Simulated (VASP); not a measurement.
A 71-atom supercell of GaN (wurtzite) holds Mg on the Ga site with a neighbouring N vacancy in charge state +1. It is relaxed twice with PBE, with the total moment held at 1 and at 3 μB. All values below come from single-point runs at these PBE geometries with the HSE06 screened hybrid, VASP's PBE PAW potentials (set 64) (plane waves; VASP 6.6.1). Run with PREC = Normal, LREAL = Auto, ISYM = 0, NELECT = 281.0, EDIFF = 1E-5, 400 eV cut-off, 1×1×1 Γ-centred mesh, Gaussian smearing of 0.050 eV, potentials Ga N Mg.

The cell is charged, with a uniform compensating background. The supercell is sampled at Γ alone, which is coarse: total energies, pressure and levels can be off, energies of defects by several tenths of an eV.

### Question
Which spin state lies lower, and by how much?

### Answer
The state with 1 μB lies lower, by 2.96 eV.

The cell is a supercell with a defect, built from GaN (wurtzite). The cell's shape and the atoms' positions come from PBE, not HSE06.
